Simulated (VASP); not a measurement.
KMg5S5O2 (an interface model): single point with PBE

KMg5S5O2 (an interface model):

```
CELL_PARAMETERS angstrom
3.88116 0.01008 0.00525
0.01008 3.88362 0.00732
0.02219 0.03093 16.42570
ATOMIC_POSITIONS crystal
Mg 0.03113 0.84384 0.06100
Mg 0.56731 0.35443 0.21257
Mg 0.07104 0.85835 0.36344
Mg 0.59780 0.36375 0.50575
Mg 0.04625 0.83993 0.65864
S 0.55498 0.36003 0.06385
S 0.07415 0.81569 0.21597
S 0.57991 0.33201 0.35996
S 0.08440 0.82040 0.51379
S 0.59036 0.32347 0.65952
O 0.15268 0.97521 0.90688
O 0.11505 0.98834 0.82553
K 0.68348 0.50958 0.87456
```

The cell was built by a generator and needn't be a form met in nature.

```
Program                : VASP 6.6.1
Task                   : single point
Functional             : PBE
Potentials or basis    : VASP PAW PBE potentials, release 64 (Mg, S, O, K_sv)
Cutoff                 : 520 eV
k mesh                 : 4 × 4 × 1
Occupations            : gaussian, width 0.1 eV
Spin                   : no spin polarisation
Dipole correction      : no
Further INCAR settings : ALGO = Normal; EDIFF = 1e-07; NBANDS = 42
```

```
Pressure               : -1.2 GPa
Largest force          : 1.381 eV/Å
Band gap on the k mesh : none (metal or under the smearing width)
```

Forces in eV/Å, atoms in the order of the input:
```
Mg   0.152  0.158  0.249
Mg   0.021 -0.058 -0.133
Mg   0.037 -0.012  0.059
Mg  -0.075 -0.105  0.775
Mg   0.111  0.026  0.438
S    0.136 -0.097 -0.637
S   -0.053  0.290 -0.569
S   -0.059 -0.070  0.196
S    0.094  0.114 -0.740
S   -0.081  0.139  0.488
O    0.262  0.008  1.356
O   -0.036  0.028 -1.112
K   -0.509 -0.421 -0.371
```

Stress tensor (GPa, compression positive):
```
-3.85  0.04 -0.21
 0.04 -4.06  0.41
-0.21  0.41  4.18
```

Levels at points of the mesh, in eV from the Fermi level:
```
           k point  band 26  band 27  band 28  band 29  band 30  band 31  band 32  band 33  band 34  band 35
(0.00, 0.00, 0.00)    -0.54    -0.51    -0.14    -0.12    -0.02     0.01     2.50     2.89     3.12     4.28
(0.50, 0.00, 0.00)    -0.84    -0.78    -0.77    -0.51    -0.01     0.04     3.89     4.32     4.69     4.90
(0.00, 0.50, 0.00)    -0.89    -0.74    -0.70    -0.48    -0.06     0.02     3.91     4.28     4.66     4.93
(0.50, 0.50, 0.00)    -1.68    -1.39    -1.34    -1.24    -0.36    -0.31     2.43     2.77     3.57     4.40
```

Run time: 3.3 min on 1 thread of Intel(R) Xeon(R) Platinum 8259CL CPU @ 2.50GHz (Skylake/Cascade Lake) (shared host), peak memory 0.38 GiB.

Caveat: the k mesh is coarse (spacing up to 0.40 Å⁻¹), so the values aren't converged; an odd number of electrons without spin polarisation forces a metal; a magnetic or distorted state may lie lower.
